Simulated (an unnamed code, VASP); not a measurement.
# Cross-check of Sb2Te2Pt (1T-PtTe2 under antimonene, AB) between VASP and the unnamed code

One calculation is typed for both programs; each brings its own data sets. How far apart do they land? The cell is taken from a series of runs on this material, whose earlier steps may have relaxed, scaled, displaced or heated it; both programs get it as it stands.

Method: plane waves, with VASP 6.6.1 beside it; PBE with D3(BJ), in the unnamed code.

### 1. Starting point

The cell holds 5 atoms: 2 Te, 1 Pt and 2 Sb. Its edges and angles: a = 4.026 Å, b = 4.026 Å, c = 25.114 Å, α = 90.0°, β = 90.0°, γ = 120.0°. Vacuum lies along c.

Coordinates:

```xyz
5
Lattice="4.0257 0.0000 0.0000 -2.0128 3.4863 0.0000 0.0000 0.0000 25.1138" Properties=species:S:1:pos:R:3
Te    2.0128    1.1621    9.0000
Te    0.0000    2.3242   11.7767
Pt    0.0000    0.0000   10.3891
Sb    0.0000    0.0000   14.4476
Sb    2.0128    1.1621   16.1138
```

### 2. VASP: single point, PBE with D3(BJ)

A single point takes one fixed geometry, so differences don't come from the geometry; what else differs is listed under the comparison.

Lines of VASP's logs that name or quote its potential files are left out.

INCAR

```
SYSTEM = Sb2Te2Pt
PREC = Accurate
ENCUT = 400
EDIFF = 1E-06
NELM = 120
ISMEAR = -1
SIGMA = 0.02585
LREAL = .FALSE.
ALGO = Normal
GGA = PE
IVDW = 12
NBANDS = 22
LASPH = .TRUE.
LORBIT = 11
LWAVE = .FALSE.
LCHARG = .FALSE.
ISIF = 2
LDIPOL = .TRUE.
IDIPOL = 3
DIPOL = 0.5 0.5 0.49
LVHAR = .TRUE.
GGA_COMPAT = .FALSE.
NELMDL = -8
KPAR = 2
```

POSCAR

```
Sb2Te2Pt
1.0
    4.0256774114      0.0000000000      0.0000000000
   -2.0128387057      3.4863389057      0.0000000000
    0.0000000000      0.0000000000     25.1138171339
Te Pt Sb
2 1 2
Direct
    0.6666666667      0.3333333333      0.3583684612
    0.3333333333      0.6666666667      0.4689311698
    0.0000000000      0.0000000000      0.4136819754
    0.0000000000      0.0000000000      0.5752834692
    0.6666666667      0.3333333333      0.6416315388
```

KPOINTS

```
Automatic mesh
0
Gamma
12 12 1
0 0 0
```

The projector-augmented-wave data sets are Te, Pt and Sb (PBE family, release 64).

The run is started by

```sh
$ mpirun -np 2 vasp_std
```

Numbers of over 12 decimals in the logs are rounded to 6 here.

The log of the run:

```text
[banner, memory and clock lines left out]
running    2 mpi-ranks, on    1 nodes
 distrk:  each k-point on    1 cores,    2 groups
 distr:  one band on    1 cores,    1 groups

 POSCAR found type information on POSCAR TePtSb
 POSCAR found :  3 types and       5 ions
 LDA part: xc-table for (Slater+PW92), standard interpolation
 POSCAR, INCAR and KPOINTS ok, starting setup
 FFT: planning ... GRIDC
 FFT: planning ... GRID_SOFT
 FFT: planning ... GRID
 WAVECAR not read
 entering main loop
       N       E                     dE             d eps       ncg     rms          rms(c)
DAV:   1     0.194656744504E+03    0.19466E+03   -0.89470E+03   836   0.874E+02
DAV:   2    -0.209397743475E+00   -0.19487E+03   -0.18328E+03  1244   0.170E+02
DAV:   3    -0.213612069682E+02   -0.21152E+02   -0.20204E+02  1040   0.620E+01
DAV:   4    -0.220526478060E+02   -0.69144E+00   -0.68697E+00  1150   0.124E+01
DAV:   5    -0.220670281015E+02   -0.14380E-01   -0.14373E-01  1176   0.200E+00
DAV:   6    -0.220675941058E+02   -0.56600E-03   -0.56596E-03  1184   0.312E-01
DAV:   7    -0.220676118156E+02   -0.17710E-04   -0.17710E-04  1204   0.590E-02
DAV:   8    -0.220676125578E+02   -0.74219E-06   -0.74223E-06   998   0.105E-02    0.122E+01
DAV:   9    -0.218148735015E+02    0.25274E+00   -0.22898E+00   956   0.155E+01    0.912E+00
DAV:  10    -0.218306080183E+02   -0.15735E-01   -0.15862E+00  1040   0.136E+01    0.369E+00
DAV:  11    -0.216933977889E+02    0.13721E+00   -0.48810E-01  1090   0.104E+01    0.196E+00
DAV:  12    -0.215542043112E+02    0.13919E+00   -0.29762E-01  1000   0.474E+00    0.712E-01
DAV:  13    -0.215539768757E+02    0.22744E-03   -0.71945E-02   976   0.173E+00    0.389E-01
DAV:  14    -0.215540507176E+02   -0.73842E-04   -0.43685E-03  1102   0.483E-01    0.325E-01
[...]
DAV:  21    -0.215541112712E+02   -0.38140E-04   -0.45764E-06   878   0.828E-03    0.462E-03
DAV:  22    -0.215541337631E+02   -0.22492E-04   -0.54909E-06   902   0.669E-03    0.502E-03
DAV:  23    -0.215541412628E+02   -0.74996E-05   -0.59686E-07   764   0.391E-03    0.366E-03
DAV:  24    -0.215541480197E+02   -0.67570E-05   -0.37247E-07   684   0.333E-03    0.192E-03
DAV:  25    -0.215541524558E+02   -0.44360E-05   -0.37408E-07   730   0.196E-03    0.156E-03
DAV:  26    -0.215541542653E+02   -0.18095E-05   -0.36065E-08   610   0.831E-04    0.103E-03
DAV:  27    -0.215541566375E+02   -0.23721E-05   -0.16593E-07   664   0.116E-03    0.130E-03
DAV:  28    -0.215541572092E+02   -0.57171E-06   -0.22946E-08   586   0.563E-04
   1 F= -.23530546E+02 E0= -.23528114E+02  d E =-.486307E-02
```

Parts of OUTCAR (step 2):

```text
ion  position               nearest neighbor table
   1  0.667  0.333  0.358-   3 2.71   3 2.71   3 2.71   2 3.62   2 3.62   2 3.62
   2  0.333  0.667  0.469-   3 2.71   3 2.71   3 2.71   4 3.54   4 3.54   4 3.54   1 3.62   1 3.62
                             1 3.62
   3  0.000  0.000  0.414-   2 2.71   2 2.71   2 2.71   1 2.71   1 2.71   1 2.71
   4  0.000  0.000  0.575-   5 2.86   5 2.86   5 2.86   2 3.54   2 3.54   2 3.54
   5  0.667  0.333  0.642-   4 2.86   4 2.86   4 2.86

  LATTYP: Found a hexagonal cell.
 ALAT       =     4.0256774114
 C/A-ratio  =     6.2384077430

 Subroutine GETGRP returns: Found  6 space group operations
 (whereof  6 operations were pure point group operations)

The static configuration has the point symmetry C_3v.

 Found     19 irreducible k-points:

   k-points           NKPTS =     19   k-points in BZ     NKDIM =     19   number of bands    NBANDS=     22

   dimension x,y,z NGX =    28 NGY =   28 NGZ =  168
   dimension x,y,z NGXF=    56 NGYF=   56 NGZF=  336

   ENCUT  =  400.0 eV  29.40 Ry    5.42 a.u.   6.56  6.56 40.95*2*pi/ulx,y,z

   NELECT =      32.0000    total number of electrons

 k-points in reciprocal lattice and weights: Automatic mesh
   0.00000000  0.00000000  0.00000000       0.007
   0.08333333  0.00000000  0.00000000       0.042
   0.16666667 -0.00000000  0.00000000       0.042
   0.25000000  0.00000000  0.00000000       0.042
   0.33333333  0.00000000  0.00000000       0.042
   0.41666667  0.00000000  0.00000000       0.042
   0.50000000  0.00000000  0.00000000       0.021
   0.08333333  0.08333333  0.00000000       0.042
   0.16666667  0.08333333  0.00000000       0.083
[...]
0.33333333  0.25000000  0.00000000       0.083
   0.33333333  0.33333333  0.00000000       0.014

 dipolmoment           0.000000      0.000000     -0.013519 electrons x Angstroem

 average (electrostatic) potential at core
       1 -94.6455       2 -94.8217       3 -74.4210       4 -92.5660       5 -92.4545

 E-fermi :   0.5668

 k-point     1 :       0.0000    0.0000    0.0000
  band No.  band energies     occupation
    ...
     12      -0.3160      2.00000
     13      -0.3160      2.00000
     14       0.0061      2.00000
     15       0.0061      2.00000
     16       0.3792      1.99859
     17       2.0584      0.00000
     18       2.0584      0.00000
     19       2.0838      0.00000
     20       2.7771      0.00000
     21       2.7771      0.00000
    ...

 k-point     2 :       0.0833    0.0000    0.0000
  band No.  band energies     occupation
    ...
     11      -1.3743      2.00000
     12      -0.9134      2.00000
     13      -0.4531      2.00000
     14      -0.4352      2.00000
     15      -0.1034      2.00000
     16       0.6288      0.16691
     17       1.5675      0.00000
     18       1.9757      0.00000
     19       2.3290      0.00000
     20       2.8678      0.00000
    ...

 k-point     3 :       0.1667   -0.0000    0.0000
  band No.  band energies     occupation
    ...
     12      -1.3554      2.00000
     13      -0.8253      2.00000
     14      -0.6640      2.00000
     15      -0.3640      2.00000
     16       0.1811      2.00000
     17       1.1439      0.00000
     18       1.8112      0.00000
     19       1.9981      0.00000
     20       3.2225      0.00000
     21       3.5109      0.00000
    ...

 Edisp (eV)   -1.97639

  Total      -0.06967    -0.06967     0.03142    -0.00000     0.00000     0.00000
  in kB      -0.31670    -0.31670     0.14283    -0.00000     0.00000     0.00000
  external pressure =       -0.16 kB  Pullay stress =        0.00 kB

  energy-cutoff  :      400.00
  volume of cell :      352.47
      direct lattice vectors                 reciprocal lattice vectors
     4.025677411  0.000000000  0.000000000     0.248405398  0.143416923  0.000000000
    -2.012838706  3.486338906  0.000000000     0.000000000  0.286833847  0.000000000
     0.000000000  0.000000000 25.113817134     0.000000000  0.000000000  0.039818718

 POSITION                                       TOTAL-FORCE (eV/Angst)
 -----------------------------------------------------------------------------------
      2.01284      1.16211      9.00000        -0.000000      0.000000      0.011076
     -0.00000      2.32423     11.77665         0.000000     -0.000000     -0.009621
      0.00000      0.00000     10.38913         0.000000     -0.000000      0.005304
      0.00000      0.00000     14.44756         0.000000     -0.000000     -0.082320
      2.01284      1.16211     16.11382        -0.000000      0.000000      0.075561
 -----------------------------------------------------------------------------------
    total drift:                                0.000000      0.000000      0.000672

  FREE ENERGIE OF THE ION-ELECTRON SYSTEM (eV)
  ---------------------------------------------------
  free  energy   TOTEN  =       -23.5305457610 eV

  energy  without entropy=      -23.5256826865  energy(sigma->0) =      -23.52811422

 vacuum level on the upper side and lower side of the slab         4.554         4.728

 total charge
# of ion       s       p       d       tot
------------------------------------------
    1        1.387   1.886   0.053   3.326
    2        1.396   1.872   0.062   3.330
    3        0.665   0.630   8.062   9.357
    4        1.215   1.159   0.037   2.412
    5        1.212   1.178   0.028   2.418
--------------------------------------------------
tot          5.876   6.726   8.242  20.843

[... 3 further parts left out ...]
```

### 3. The unnamed code: single point, PBE with D3(BJ)

The unnamed code runs on its default PAW (the set named soft_2) files.

The same cell, functional, mesh and smearing now go to the unnamed code, which takes its cutoff from its data sets.

input.yaml

```yaml
crystal:
  lattice:
    - [4.0256774114, 0.0, 0.0]
    - [-2.0128387057, 3.4863389057, 0.0]
    - [0.0, 0.0, 25.1138171339]
  atoms:
    - { symbol: Te, position: [0.6666666667, 0.3333333333, 0.3583684612] }
    - { symbol: Pt, position: [0.0, 0.0, 0.4136819754] }
    - { symbol: Te, position: [0.3333333333, 0.6666666667, 0.4689311698] }
    - { symbol: Sb, position: [0.0, 0.0, 0.5752834692] }
    - { symbol: Sb, position: [0.6666666667, 0.3333333333, 0.6416315388] }
kpoints:
  mp_grid: { grid: [12, 12, 1] }
  band_path:
    path: [[0, 0, 0], [0.5, 0, 0], [0.33333333, 0.33333333, 0], [0, 0, 0]]
    npoints: 16
hamiltonian:
  xc: pbe
  dispersion: d3bj
scf:
  occupations: { method: fermi_dirac, width: 0.02585 }
  convergence: { dr2_threshold: 1.0e-10 }
efield:
  axis: 3
  dipole_correction: true
  ramp_position: 0.97
  ramp_width: 0.06
  amplitude: 0
output:
  dos: { projected: true, e_range: [-6, 5] }
  write_potential: true
  write_density: true
  volumetric_format: npy
  elf: true
```

The run is started by

```sh
$ dft run input.yaml --threads 2 --pin off --max-ram 3072MiB --backend cpu --events-out ev --progress --plain --runs-dir out
```

The log of the run:

```text
Engine: dft, x86_64-unknown-linux-gnu
Pseudopotentials: kind: paw
Pseudopotential: Te, paw, valence charge 16, recommended cutoff 420 eV (normal), Te.paw
Pseudopotential: Pt, paw, valence charge 18, recommended cutoff 420 eV (normal), Pt.paw
Pseudopotential: Sb, paw, valence charge 15, recommended cutoff 420 eV (normal), Sb.paw
Functional definition: PBE
  parameter kappa = 0.804
  parameter beta = 0.066725
  exchange = pbe_x(kappa = kappa, mu = beta*pi^2/3)
  correlation = pbe_c(beta = beta)
Crystal: 5 atoms, lattice volume = 352.469 Å³
Basis set: ecut = 420 eV, 6887 PW (Γ)
Bands: 48, of which v1, the nominal top of the filled ones, is band 40 counted from 1 (39 counted from 0)
Symmetry: 6 space group operations
Space group: P3m1 (ITA 156), of the structure as read, at distance tolerance 7.1e-5 Å
k-points: 19 of 144 (time reversal used)
Non-local potential: Te, projectors of the file, l = 0: 2, l = 1: 2, l = 2: 2, l = 3: 2
Non-local potential: Pt, projectors of the file, l = 0: 3, l = 1: 2, l = 2: 2, l = 3: 1
Non-local potential: Sb, projectors of the file, l = 0: 2, l = 1: 2, l = 2: 2, l = 3: 2
PAW form: soft (Blöchl's): semilocal exchange-correlation on the pseudo side does not see the compensation charge
PAW one-centre angular grid: Te, 590 points (default); XC on 64 Gauss nodes
PAW one-centre angular grid: Pt, 590 points (default); XC on 64 Gauss nodes
PAW one-centre angular grid: Sb, 590 points (default); XC on 64 Gauss nodes
Initial density: superposition of atomic densities (neutral atoms: chi_scale 0, normalization atom), corrected by the library's trained network
Initial wavefunctions: pseudopotential atomic-orbital guess
Functional: x = pbe(κ = 0.804, μ = 0.219515), c = pbe(β = 0.066725)
SCF iter   1: F=—  HF=-39454.775693 eV  |F-HF|=—  |Δ(HF+E_count)|=         —  Δρ=2.04e-3  dr2=7.68e-2  ethr=1.77e-3  p=0.026 e·Å  D=1.34e-2 V/Å  ΔV_dip=-0.34 eV  dr2_dipole=2.19e-2  V_vac-E_F(+/−)=3.89/4.22 eV  ⟨swp⟩=10.3  Hψ=4139  notcnv=0  defer=5
efield: sawtooth ramp at fractional position 0.9700 (set: `efield.ramp_position`, or a place that a band, a saddle search or an elastic batch's reference lends), width 0.0600; the density the first Hamiltonian is built on has a dipole p = 0.026 e·Å; the dipole correction subtracts the counter field D = 1.34e-2 V/Å, which shifts the + side's vacuum level by -0.34 eV against the − side's; the planar-averaged density in the ramp window peaks in size at 6.4e-6 e/Å³
preconditioner: auto → LDOS  [metal: Δε(μ)=0.033 eV  Ē_g=7.983 eV  σ=0.026 eV  W_gap=0.29  n_scr=70 (ndim 8)  ℏωp=11.2 eV  f_vac=0.578  D(μ)=2.16/eV (n_scr^D=8)  β→1.0]
SCF iter   2: F=—  HF=-39454.772307 eV  |F-HF|=—  |Δ(HF+E_count)|=   3.39e-3  Δρ=9.12e-4  dr2=1.36e-2  ethr=9.61e-5  p=0.015 e·Å  D=7.59e-3 V/Å  ΔV_dip=-0.19 eV  dr2_dipole=5.79e-4  V_vac-E_F(+/−)=3.98/4.17 eV  ⟨swp⟩=3.1  Hψ=1473  notcnv=0  defer=44
SCF iter   3: F=—  HF=-39454.771165 eV  |F-HF|=—  |Δ(HF+E_count)|=   1.14e-3  Δρ=2.87e-4  dr2=1.93e-3  ethr=1.70e-5  p=0.015 e·Å  D=7.95e-3 V/Å  ΔV_dip=-0.20 eV  dr2_dipole=3.86e-4  V_vac-E_F(+/−)=3.96/4.16 eV  ⟨swp⟩=3.0  Hψ=1263  notcnv=0  defer=44
SCF iter   4: F=—  HF=-39454.771010 eV  |F-HF|=—  |Δ(HF+E_count)|=   1.55e-4  Δρ=8.80e-5  dr2=9.09e-5  ethr=2.42e-6  p=0.013 e·Å  D=6.90e-3 V/Å  ΔV_dip=-0.17 eV  dr2_dipole=2.34e-5  V_vac-E_F(+/−)=3.98/4.15 eV  ⟨swp⟩=2.0  Hψ=1238  notcnv=0  defer=44
SCF iter   5: F=—  HF=-39454.771003 eV  |F-HF|=—  |Δ(HF+E_count)|=   6.27e-6  Δρ=2.65e-5  dr2=8.98e-6  ethr=1.14e-7  p=0.013 e·Å  D=6.66e-3 V/Å  ΔV_dip=-0.17 eV  dr2_dipole=2.83e-6  V_vac-E_F(+/−)=3.98/4.15 eV  ⟨swp⟩=2.1  Hψ=1365  notcnv=0  defer=44
SCF iter   6: F=—  HF=-39454.770994 eV  |F-HF|=—  |Δ(HF+E_count)|=   9.78e-6  Δρ=9.11e-6  dr2=6.03e-7  ethr=1.12e-8  p=0.013 e·Å  D=6.49e-3 V/Å  ΔV_dip=-0.16 eV  dr2_dipole=6.23e-8  V_vac-E_F(+/−)=3.99/4.15 eV  ⟨swp⟩=2.0  Hψ=1371  notcnv=0  defer=44
SCF iter   7: F=—  HF=-39454.771045 eV  |F-HF|=—  |Δ(HF+E_count)|=   5.15e-5  Δρ=3.32e-6  dr2=5.19e-8  ethr=7.54e-10  p=0.013 e·Å  D=6.46e-3 V/Å  ΔV_dip=-0.16 eV  dr2_dipole=3.87e-9  V_vac-E_F(+/−)=3.99/4.15 eV  ⟨swp⟩=2.0  Hψ=1565  notcnv=0  defer=44
SCF iter   8: F=—  HF=-39454.771045 eV  |F-HF|=—  |Δ(HF+E_count)|=   1.47e-7  Δρ=7.41e-7  dr2=3.24e-9  ethr=6.49e-11  p=0.013 e·Å  D=6.45e-3 V/Å  ΔV_dip=-0.16 eV  dr2_dipole=1.31e-10  V_vac-E_F(+/−)=3.99/4.15 eV  ⟨swp⟩=2.0  Hψ=1557  notcnv=0  defer=44
SCF iter   9: F=—  HF=-39454.771045 eV  |F-HF|=—  |Δ(HF+E_count)|=   3.30e-9  Δρ=3.10e-7  dr2=4.42e-10  ethr=4.05e-12  p=0.013 e·Å  D=6.45e-3 V/Å  ΔV_dip=-0.16 eV  dr2_dipole=1.93e-11  V_vac-E_F(+/−)=3.99/4.15 eV  ⟨swp⟩=3.1  Hψ=1811  notcnv=0  defer=44
SCF iter  10: F=-39454.771045 eV  HF=-39454.771045 eV  |F-HF|=5.09e-11  |Δ(HF+E_count)|=  4.15e-10  Δρ=8.84e-8  dr2=3.90e-11  ethr=1.00e-12  p=0.013 e·Å  D=6.46e-3 V/Å  ΔV_dip=-0.16 eV  dr2_dipole=6.32e-13  V_vac-E_F(+/−)=3.99/4.15 eV  ⟨swp⟩=13.0  Hψ=2947  notcnv=0
SCF 1 converged in 10 iterations: F = -39454.771045 eV  dr2 = 3.90e-11
  greatest PAW one-centre occupation: 1.000 electrons in one spin orbital (limit 2), on the Pt atom at site 1 (counted from 0), in its partial waves of l = 0
NSCF: frozen V_eff on 49 k-points
efield: sawtooth ramp at fractional position 0.9700 (kept from the solve that this one continues, or follows in the run), width 0.0600; the density the first Hamiltonian is built on has a dipole p = 0.013 e·Å; the dipole correction subtracts the counter field D = 6.46e-3 V/Å, which shifts the + side's vacuum level by -0.16 eV against the − side's; the planar-averaged density in the ramp window peaks in size at 3.7e-6 e/Å³
WARN: The output density's exchange-correlation potential varies sharply where the density is thin. Do not read a vacuum level from v_tot or v_xc, or from such a field of the output density. On a cell that repeats whose density bears no net charge and no dipole along the vacuum's axis use v_es (v_loc + v_h of the components); under efield.dipole_correction with no amplitude use v_es + v_field, which holds any externa [...]
SCF converged after 10 iterations
Free energy (F): -39454.771045 eV
Harris-Foulkes:  -39454.771045 eV  (|F-HF|=5.09e-11)
Internal energy: -39454.766312 eV  (E = F + TS)
E sigma→0 (E₀):  -39454.768679 eV
Entropy (-TS):   -0.004733 eV (-0.947 meV/atom)
Fermi energy:    2.109912 eV
Dipole field:    D = 0.006456 V/Å  (p = 0.012575 e·Å, saw-weighted, corrected)
Work function:   Φ+ = 3.9877 eV   Φ− = 4.1498 eV
Levels:          The Fermi level and band energies are counted from a zero that moves with the ramp; work functions are not
--- Per-component energies (eV) ---
  E_band       = -1859.034627
  E_kinetic    = 1413.716954
  E_local      = -79115.725793  (includes V_loc(G=0)·N_el)
  E_nonlocal   = 302.913942
  E_hartree    = 39140.921726
  E_xc         = -787.474493
  E_vxc        = -703.813294  (∫ρ·V_xc dr)
  E_paw        = -27929.801443  (= ΣΔE_a)
  E_vpaw       = -2038.141550  (= ΣTr[D̂ρ^β])
  E_aug_tail   = -0.000139  (compensation charges beyond the density's cutoff)
  E_efield     = 0.000041  (sawtooth field / dipole correction)
  E_vefield    = 0.172464  (∫n·V_field dr)
  E_ewald      = 27522.659553
  E_disp       = -1.976659  (pairwise vdW)
  E_smearing   = -0.004733  (= −TS)
  E_closure    = 0.000000  (closes the sum)
  Σ components = -39454.771045   (vs F -39454.771045, Δ=0.00e0)
--- Band table (eV; the first three rows and the last of 19) ---
  k-point 0: bands = [... 36 lower, 1.2330, 1.5722, 1.5722, 1.9241, 3.6024, 3.6024, 3.6751, 4.3379, ... 4 higher]
  k-point 1: bands = [... 36 lower, 1.1030, 1.1124, 1.4565, 2.1682, 3.1137, 3.5187, 3.9010, 4.4446, ... 4 higher]
  k-point 2: bands = [... 36 lower, 0.7392, 0.8788, 1.1895, 1.7184, 2.6915, 3.3534, 3.5637, 4.7784, ... 4 higher]
  k-point 18: bands = [... 36 lower, -0.7505, -0.3115, -0.1146, -0.0085, 2.1042, 2.3169, 3.5328, 4.7404, ... 4 higher]
```

Run time: 42 s. Hardware: 2 threads of Intel Xeon at 2.70GHz, shared host; peak memory 0.91 GiB.

### 4. Comparison

Known differences besides the potentials themselves: the data sets hold 80 valence electrons in the unnamed code (on its default PAW (the set named soft_2) files) and 32 in VASP; the cutoff is 420 eV in the unnamed code and 400 eV in VASP. Total energies have different zeros and are not compared.

Compared:

```csv
quantity,unnamed code,VASP,difference
"work function, lower of the two faces (eV)",3.99,3.99,0.00
"work function, higher of the two faces (eV)",4.15,4.16,-0.01
```

Where the cell holds vacuum, a pressure given here is an average over it and none of the material.

### 5. Results

- difference in work function, higher of the two faces (single point, PBE with D3(BJ)): -0.011 eV

In words: The difference in work function, higher of the two faces is -0.011 eV (single point, PBE with D3(BJ)). The data sets hold unlike numbers of valence electrons (80 in the unnamed code and 32 in VASP), so part of the differences may come from the potentials. How closely two codes agree says nothing of how well the functional describes the real material.

[Lines on the potential files, build, host, timing and source positions are cut from VASP's logs without a mark.]

[Logs are printed without paths, hosts, clocks, repeated set-up lines and the standing remarks that a program may print on its own settings, such as how far it seeks lower states.]

[Hosts, paths, dates, database ids (printed as entryN), source tags and the programs' standing remarks are cut or masked in the printed files.]

[VASP runs that did not converge can be left out without a line of their own.]
